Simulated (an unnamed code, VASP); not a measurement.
## PdS2: VASP beside the unnamed code

Aim: how closely do two programs agree when they are given the same cell, functional and k mesh? The cell is taken from a series of runs on this material, whose earlier steps may have relaxed, scaled, displaced or heated it; both programs get it as it stands.

Method: plane waves, with VASP 6.6.1 beside it; PBE, in the unnamed code.

### 1. Set-up

The cell holds 3 atoms: 1 Pd and 2 S. Cell: a = 3.830 Å, b = 3.830 Å, c = 30.000 Å, α = 90.0°, β = 90.0°, γ = 120.0°. Vacuum lies along c.

As a file:

```
Pd S
1.0
     3.82958    0.00000    0.00000
    -1.91479    3.31651    0.00000
     0.00000    0.00000   30.00000
Pd S
1 2
Direct
  0.33333 0.66667 0.33333
  0.66667 0.33333 0.36849
  0.66667 0.33333 0.29817
```

### 2. VASP: zone-centre phonons, PBE, pair 1

Second derivatives magnify differences that forces hide, and they need a tight electronic threshold.

Lines of VASP's logs that name or quote its potential files are left out.

File INCAR:

```
SYSTEM = PdS2
PREC = Accurate
ENCUT = 500
EDIFF = 1E-08
NELM = 120
ISMEAR = 1
SIGMA = 0.2
LREAL = .FALSE.
ALGO = Normal
GGA = PE
NBANDS = 17
LASPH = .TRUE.
LORBIT = 11
LWAVE = .FALSE.
LCHARG = .FALSE.
ISIF = 2
IBRION = 8
GGA_COMPAT = .FALSE.
NELMDL = -8
KPAR = 2
```

File POSCAR:

```
PdS2
1.0
    3.8295800242      0.0000000000      0.0000000000
   -1.9147900121      3.3165135868      0.0000000000
    0.0000000000      0.0000000000     30.0000000000
Pd S
1 2
Direct
    0.3333333333      0.6666666667      0.3333333333
    0.6666666666      0.3333333334      0.3684932767
    0.6666666666      0.3333333334      0.2981733899
```

File KPOINTS:

```
Automatic mesh
0
Gamma
12 12 1
0 0 0
```

Potentials, in the order of the species: Pd and S (PBE family, release 64).

Command:

```
> mpirun -np 2 vasp_std
```

Numbers of over 12 decimals in the logs are rounded to 6 here.

Output:

```text
[banner, memory and clock lines left out]
running    2 mpi-ranks, on    1 nodes
 distrk:  each k-point on    1 cores,    2 groups
 distr:  one band on    1 cores,    1 groups

 POSCAR found type information on POSCAR PdS
 POSCAR found :  2 types and       3 ions
 LDA part: xc-table for (Slater+PW92), standard interpolation
 POSCAR, INCAR and KPOINTS ok, starting setup
 FFT: planning ... GRIDC
 FFT: planning ... GRID_SOFT
 FFT: planning ... GRID
 WAVECAR not read
 entering main loop
       N       E                     dE             d eps       ncg     rms          rms(c)
DAV:   1     0.177941615330E+03    0.17794E+03   -0.66934E+03   646   0.869E+02
DAV:   2     0.828134549226E+01   -0.16966E+03   -0.15969E+03  1008   0.168E+02
DAV:   3    -0.130319625394E+02   -0.21313E+02   -0.20918E+02   865   0.727E+01
DAV:   4    -0.135234036225E+02   -0.49144E+00   -0.48514E+00   840   0.129E+01
DAV:   5    -0.135366818969E+02   -0.13278E-01   -0.13243E-01   938   0.201E+00
DAV:   6    -0.135371426330E+02   -0.46074E-03   -0.46070E-03   993   0.370E-01
DAV:   7    -0.135371516051E+02   -0.89720E-05   -0.89720E-05   964   0.398E-02
DAV:   8    -0.135371521109E+02   -0.50587E-06   -0.50589E-06  1035   0.736E-03    0.162E+01
DAV:   9    -0.133588771165E+02    0.17827E+00   -0.14352E+00   855   0.113E+01    0.103E+01
DAV:  10    -0.135345587359E+02   -0.17568E+00   -0.23991E+00   854   0.156E+01    0.379E+00
DAV:  11    -0.132482148346E+02    0.28634E+00   -0.12185E+00   712   0.994E+00    0.325E-01
DAV:  12    -0.132501281191E+02   -0.19133E-02   -0.46972E-02   912   0.125E+00    0.256E-01
DAV:  13    -0.132485464942E+02    0.15816E-02   -0.35148E-03   859   0.522E-01    0.171E-01
DAV:  14    -0.132481183502E+02    0.42814E-03   -0.11226E-03   867   0.345E-01    0.524E-02
[...]
DAV:  24    -0.132490027335E+02   -0.10060E-04   -0.49424E-07   845   0.265E-03    0.110E-03
DAV:  25    -0.132490037231E+02   -0.98963E-06   -0.10051E-08   837   0.559E-04    0.566E-04
DAV:  26    -0.132490055152E+02   -0.17921E-05   -0.23211E-08   779   0.706E-04    0.189E-04
DAV:  27    -0.132490058745E+02   -0.35928E-06   -0.22350E-09   802   0.254E-04    0.107E-04
DAV:  28    -0.132490062356E+02   -0.36111E-06   -0.35742E-10   735   0.130E-04    0.490E-05
DAV:  29    -0.132490063694E+02   -0.13386E-06   -0.60237E-10   632   0.149E-04    0.630E-05
DAV:  30    -0.132490064092E+02   -0.39740E-07   -0.91836E-12   775   0.115E-04    0.383E-05
DAV:  31    -0.132490064136E+02   -0.44636E-08    0.26895E-10   571   0.397E-05
   1 F= -.13249006E+02 E0= -.13249376E+02  d E =0.110832E-02
 Linear response reoptimize wavefunctions to high precision
DAV:   1    -0.132490064164E+02   -0.27317E-08    0.31336E-10   658   0.181E-05
DAV:   2    -0.132490064164E+02   -0.28194E-10    0.31652E-10   702   0.618E-06
 Linear response DOF=           4
 Linear response progress:
  Degree of freedom:   1/  4
       N       E                     dE             d eps       ncg     rms          rms(c)
RMM:   1    -0.266442174554E+00   -0.26644E+00   -0.29480E-01  4636   0.334E+00
RMM:   2    -0.260334281953E+00    0.61079E-02   -0.95047E-03  3938   0.570E-01    0.223E-01
RMM:   3    -0.260787146049E+00   -0.45286E-03   -0.25414E-04  3890   0.104E-01    0.135E-01
RMM:   4    -0.261811372681E+00   -0.10242E-02   -0.20951E-04  4196   0.924E-02    0.247E-02
RMM:   5    -0.261801529578E+00    0.98431E-05   -0.69256E-06  4341   0.175E-02    0.113E-02
RMM:   6    -0.261777943174E+00    0.23586E-04   -0.13753E-06  4400   0.772E-03    0.159E-03
RMM:   7    -0.261770596452E+00    0.73467E-05   -0.68590E-07  4442   0.214E-03    0.890E-04
RMM:   8    -0.261766851472E+00    0.37450E-05   -0.63369E-07  4648   0.686E-04    0.181E-04
RMM:   9    -0.261767716643E+00   -0.86517E-06   -0.39876E-07  4646   0.237E-04    0.996E-05
RMM:  10    -0.261767882296E+00   -0.16565E-06   -0.10685E-07  4663   0.125E-04    0.576E-05
RMM:  11    -0.261767761205E+00    0.12109E-06   -0.82333E-08  4568   0.551E-05    0.110E-05
RMM:  12    -0.261767878065E+00   -0.11686E-06   -0.19639E-08  4666   0.293E-05    0.455E-06
RMM:  13    -0.261767901693E+00   -0.23628E-07   -0.87063E-09  4720   0.156E-05    0.193E-06
RMM:  14    -0.261767910475E+00   -0.87815E-08   -0.51956E-09  4539   0.117E-05    0.956E-07
 first order change of Fermi-energy  -0.56435E-04
 force on displaced ion       1 direction 1 :   1.752  -0.005   0.000
 Linear response progress:
  Degree of freedom:   2/  4
       N       E                     dE             d eps       ncg     rms          rms(c)
RMM:   1    -0.279889701659E+00   -0.27989E+00   -0.26431E-01  1192   0.319E+00
RMM:   2    -0.275301796132E+00    0.45879E-02   -0.74396E-03  1055   0.537E-01    0.220E-01
RMM:   3    -0.275475667135E+00   -0.17387E-03   -0.87857E-04  1141   0.149E-01    0.122E-01
RMM:   4    -0.275487207761E+00   -0.11541E-04   -0.30950E-04  1116   0.792E-02    0.792E-02
RMM:   5    -0.275846770223E+00   -0.35956E-03   -0.99044E-05  1121   0.596E-02    0.685E-03
RMM:   6    -0.275857172071E+00   -0.10402E-04   -0.20917E-06  1144   0.942E-03    0.518E-03
RMM:   7    -0.275855064934E+00    0.21071E-05   -0.86673E-07  1136   0.513E-03    0.165E-03
RMM:   8    -0.275856524598E+00   -0.14597E-05   -0.53105E-08  1136   0.157E-03    0.115E-03
RMM:   9    -0.275857296810E+00   -0.77221E-06   -0.33101E-08  1175   0.993E-04    0.187E-04
RMM:  10    -0.275857736259E+00   -0.43945E-06   -0.23417E-08  1166   0.235E-04    0.131E-04
RMM:  11    -0.275858469153E+00   -0.73289E-06   -0.68873E-08  1215   0.444E-04    0.546E-05
RMM:  12    -0.275858547059E+00   -0.77906E-07   -0.94308E-08  1242   0.189E-04    0.482E-05
RMM:  13    -0.275858632594E+00   -0.85534E-07    0.14791E-07  1253   0.172E-04    0.256E-05
RMM:  14    -0.275858660255E+00   -0.27662E-07    0.16760E-07  1263   0.915E-05    0.116E-05
RMM:  15    -0.275858657703E+00    0.25525E-08    0.98194E-08  1266   0.787E-05    0.975E-06
 first order change of Fermi-energy   0.84119E-03
 force on displaced ion       1 direction 3 :   0.000  -0.000  -1.157
 Linear response progress:
  Degree of freedom:   3/  4
       N       E                     dE             d eps       ncg     rms          rms(c)
RMM:   1    -0.106953890746E+00   -0.10695E+00   -0.20135E-02  6199   0.202E+00
RMM:   2    -0.100653905281E+00    0.63000E-02   -0.57638E-03  4198   0.432E-01    0.142E-01
RMM:   3    -0.100666031640E+00   -0.12126E-04   -0.23377E-04  4011   0.941E-02    0.773E-02
RMM:   4    -0.100824679260E+00   -0.15865E-03   -0.42446E-05  4282   0.463E-02    0.162E-02
RMM:   5    -0.100874015980E+00   -0.49337E-04   -0.15749E-07  4578   0.110E-02    0.541E-03
RMM:   6    -0.100874068077E+00   -0.52097E-07   -0.80940E-07  4577   0.400E-03    0.118E-03
RMM:   7    -0.100874337577E+00   -0.26950E-06    0.17582E-06  4673   0.107E-03    0.714E-04
RMM:   8    -0.100874503195E+00   -0.16562E-06   -0.14929E-07  4597   0.513E-04    0.193E-04
RMM:   9    -0.100874326504E+00    0.17669E-06    0.23348E-07  4692   0.182E-04    0.550E-05
RMM:  10    -0.100874350095E+00   -0.23591E-07   -0.61968E-08  4677   0.842E-05    0.132E-05
RMM:  11    -0.100874373755E+00   -0.23660E-07   -0.41770E-08  4743   0.344E-05    0.709E-06
RMM:  12    -0.100874392820E+00   -0.19065E-07    0.71582E-09  4504   0.246E-05    0.297E-06
RMM:  13    -0.100874393006E+00   -0.18604E-09    0.11496E-08  4748   0.186E-05    0.136E-06
 first order change of Fermi-energy  -0.11284E-04
 force on displaced ion       2 direction 1 :  -1.482  -0.002  -0.003
 Linear response progress:
  Degree of freedom:   4/  4
       N       E                     dE             d eps       ncg     rms          rms(c)
RMM:   1    -0.136381064208E+00   -0.13638E+00    0.24146E-04  1506   0.192E+00
RMM:   2    -0.134238415162E+00    0.21426E-02   -0.31514E-03  1084   0.341E-01    0.461E-01
RMM:   3    -0.134345991105E+00   -0.10758E-03   -0.81976E-04  1156   0.155E-01    0.260E-01
RMM:   4    -0.134635903084E+00   -0.28991E-03   -0.98732E-04  1186   0.156E-01    0.130E-01
RMM:   5    -0.134470303157E+00    0.16560E-03   -0.38441E-04  1169   0.102E-01    0.135E-02
RMM:   6    -0.134396725021E+00    0.73578E-04   -0.16415E-05  1168   0.199E-02    0.426E-03
RMM:   7    -0.134398746950E+00   -0.20219E-05   -0.40504E-07  1170   0.412E-03    0.281E-03
RMM:   8    -0.134405956189E+00   -0.72092E-05   -0.93744E-08  1131   0.201E-03    0.111E-03
RMM:   9    -0.134407684099E+00   -0.17279E-05   -0.16354E-08  1170   0.687E-04    0.300E-04
RMM:  10    -0.134407697357E+00   -0.13259E-07   -0.33668E-08  1195   0.250E-04    0.169E-04
RMM:  11    -0.134408352151E+00   -0.65479E-06   -0.70587E-08  1208   0.323E-04    0.707E-05
RMM:  12    -0.134409365255E+00   -0.10131E-05   -0.17522E-07  1225   0.175E-04    0.507E-05
RMM:  13    -0.134410383554E+00   -0.10183E-05   -0.14533E-07  1266   0.284E-04    0.529E-05
RMM:  14    -0.134410764011E+00   -0.38046E-06   -0.31103E-07  1277   0.158E-04    0.189E-05
RMM:  15    -0.134410900264E+00   -0.13625E-06   -0.19891E-07  1266   0.955E-05    0.137E-05
RMM:  16    -0.134410906426E+00   -0.61623E-08   -0.17111E-07  1266   0.557E-05    0.543E-06
RMM:  17    -0.134410929173E+00   -0.22746E-07   -0.90807E-08  1270   0.398E-05    0.360E-06
RMM:  18    -0.134410918313E+00    0.10860E-07   -0.54419E-08  1246   0.308E-05    0.204E-06
RMM:  19    -0.134410924507E+00   -0.61949E-08   -0.43107E-08  1202   0.213E-05    0.893E-07
 first order change of Fermi-energy  -0.11008E+01
 force on displaced ion       2 direction 3 :  -0.000   0.000 -11.728
 Linear response finished
```

Hardware: 2 MPI ranks of Intel Xeon Platinum 8259CL at 2.50GHz (Skylake/Cascade Lake), shared host.

OUTCAR, selected parts (step 2):

```text
ion  position               nearest neighbor table
   1  0.333  0.667  0.333-   3 2.45   2 2.45   3 2.45   2 2.45   3 2.45   2 2.45
   2  0.667  0.333  0.368-   3 2.11   1 2.45   1 2.45   1 2.45
   3  0.667  0.333  0.298-   2 2.11   1 2.45   1 2.45   1 2.45

  LATTYP: Found a hexagonal cell.
 ALAT       =     3.8295800242
 C/A-ratio  =     7.8337571771

 Subroutine GETGRP returns: Found 12 space group operations
 (whereof  6 operations were pure point group operations)

The static configuration has the point symmetry C_3v.
 The point group associated with its full space group is D_3h.

 Found     19 irreducible k-points:

   k-points           NKPTS =     19   k-points in BZ     NKDIM =     19   number of bands    NBANDS=     17

   dimension x,y,z NGX =    28 NGY =   28 NGZ =  224
   dimension x,y,z NGXF=    56 NGYF=   56 NGZF=  448

   ENCUT  =  500.0 eV  36.75 Ry    6.06 a.u.   6.98  6.98 54.70*2*pi/ulx,y,z

   NELECT =      22.0000    total number of electrons

 k-points in reciprocal lattice and weights: Automatic mesh
   0.00000000  0.00000000  0.00000000       0.007
   0.08333333  0.00000000  0.00000000       0.042
   0.16666667  0.00000000  0.00000000       0.042
   0.25000000  0.00000000  0.00000000       0.042
   0.33333333  0.00000000  0.00000000       0.042
   0.41666667  0.00000000  0.00000000       0.042
   0.50000000  0.00000000  0.00000000       0.021
   0.08333333  0.08333333  0.00000000       0.042
   0.16666667  0.08333333  0.00000000       0.083
[...]
0.33333333  0.25000000  0.00000000       0.083
   0.33333333  0.33333333  0.00000000       0.014

 average (electrostatic) potential at core
       1 -83.5914       2 -95.7264       3 -95.7264

  Total        1.2382193      1.2382193     -0.2664745      0.0000000     -0.0000000      0.0000000
  in kB        5.2065970      5.2065970     -1.1205007      0.0000000     -0.0000000      0.0000000
  external PRESSURE =       3.0975644 kB  Pullay stress =       0.0000000 kB

  energy-cutoff  :      500.00
  volume of cell :      381.03
      direct lattice vectors                 reciprocal lattice vectors
     3.829580024  0.000000000  0.000000000     0.261125239  0.150760727  0.000000000
    -1.914790012  3.316513587  0.000000000     0.000000000  0.301521454  0.000000000
     0.000000000  0.000000000 30.000000000     0.000000000  0.000000000  0.033333333

 POSITION                                       TOTAL-FORCE (eV/Angst)
 -----------------------------------------------------------------------------------
     -0.00000      2.21101     10.00000        -0.000000      0.000000      0.000000
      1.91479      1.10550     11.05480         0.000000     -0.000000     -0.115634
      1.91479      1.10550      8.94520         0.000000     -0.000000      0.115634
 -----------------------------------------------------------------------------------
    total drift:                                0.000001     -0.000000     -0.000031

 Eigenvectors and eigenvalues of the dynamical matrix
 ----------------------------------------------------

   1 f  =   13.209222 THz    82.995988 2PiTHz  440.612212 cm-1    54.628927 meV
             X         Y         Z           dx          dy          dz
     -0.000000  2.211009 10.000000     0.000000   -0.000000    0.000000
      1.914790  1.105505 11.054798    -0.000000    0.000000   -0.707107
      1.914790  1.105505  8.945202     0.000000   -0.000000    0.707107

   2 f  =    5.415253 THz    34.025037 2PiTHz  180.633393 cm-1    22.395676 meV
             X         Y         Z           dx          dy          dz
     -0.000000  2.211009 10.000000    -0.000000    0.000000    0.000000
      1.914790  1.105505 11.054798     0.000002    0.707107   -0.000000
      1.914790  1.105505  8.945202    -0.000002   -0.707107   -0.000000

   3 f  =    5.415253 THz    34.025037 2PiTHz  180.633393 cm-1    22.395676 meV
             X         Y         Z           dx          dy          dz
     -0.000000  2.211009 10.000000    -0.000000   -0.000000   -0.000000
      1.914790  1.105505 11.054798     0.707107   -0.000002    0.000000
      1.914790  1.105505  8.945202    -0.707107    0.000002    0.000000

   4 f  =    2.636945 THz    16.568412 2PiTHz   87.959007 cm-1    10.905522 meV
             X         Y         Z           dx          dy          dz
     -0.000000  2.211009 10.000000    -0.000000    0.000000   -0.618252
      1.914790  1.105505 11.054798    -0.000000    0.000000    0.555772
      1.914790  1.105505  8.945202    -0.000000    0.000000    0.555772

   5 f  =    0.007677 THz     0.048234 2PiTHz    0.256064 cm-1     0.031748 meV
             X         Y         Z           dx          dy          dz
     -0.000000  2.211009 10.000000    -0.738528   -0.284282   -0.000000
      1.914790  1.105505 11.054798    -0.403440   -0.155296   -0.000000
      1.914790  1.105505  8.945202    -0.403440   -0.155296   -0.000000

   6 f  =    0.007677 THz     0.048234 2PiTHz    0.256064 cm-1     0.031748 meV
             X         Y         Z           dx          dy          dz
     -0.000000  2.211009 10.000000    -0.284282    0.738528    0.000000
      1.914790  1.105505 11.054798    -0.155296    0.403440    0.000000
      1.914790  1.105505  8.945202    -0.155296    0.403440    0.000000

   7 f/i=    0.016874 THz     0.106025 2PiTHz    0.562868 cm-1     0.069787 meV
             X         Y         Z           dx          dy          dz
     -0.000000  2.211009 10.000000    -0.000000   -0.000000    0.785980
      1.914790  1.105505 11.054798    -0.000000   -0.000000    0.437170
      1.914790  1.105505  8.945202    -0.000000   -0.000000    0.437170

   8 f/i=    3.280890 THz    20.614442 2PiTHz  109.438723 cm-1    13.568666 meV
             X         Y         Z           dx          dy          dz
     -0.000000  2.211009 10.000000     0.611360   -0.000001   -0.000000
      1.914790  1.105505 11.054798    -0.559571    0.000001    0.000000
      1.914790  1.105505  8.945202    -0.559571    0.000001    0.000000

   9 f/i=    3.280890 THz    20.614442 2PiTHz  109.438723 cm-1    13.568666 meV
             X         Y         Z           dx          dy          dz
     -0.000000  2.211009 10.000000    -0.000001   -0.611360    0.000000
      1.914790  1.105505 11.054798     0.000001    0.559571    0.000000
      1.914790  1.105505  8.945202     0.000001    0.559571   -0.000000

 ELASTIC MODULI CONTR FROM IONIC RELAXATION (kBar)
 Direction    XX          YY          ZZ          XY          YZ          ZX
 --------------------------------------------------------------------------------
 XX         -38.1307    -38.1307    -90.6862     -0.0000     -0.0000     -0.0000
 YY         -38.1307    -38.1307    -90.6862     -0.0000     -0.0000      0.0000
 ZZ         -90.6862    -90.6862   -215.6793     -0.0000     -0.0000      0.0000
 XY          -0.0000     -0.0000     -0.0000      0.0000      0.0000      0.0000
 YZ          -0.0000     -0.0000     -0.0000      0.0000    -40.3228     -0.0000
 ZX          -0.0000      0.0000      0.0000     -0.0000     -0.0000    -30.4803
 --------------------------------------------------------------------------------
```

Energies printed during the response cycles are not total energies of the cell.

(Part 1 of 2 ends here.)

[Lines on the potential files, build, host, timing and source positions are cut from VASP's logs without a mark.]

[Logs are printed without paths, hosts, clocks, repeated set-up lines and the standing remarks that a program may print on its own settings, such as how far it seeks lower states.]

[Hosts, paths, dates, database ids (printed as entryN), source tags and the programs' standing remarks are cut or masked in the printed files.]

[VASP runs that did not converge can be left out without a line of their own.]
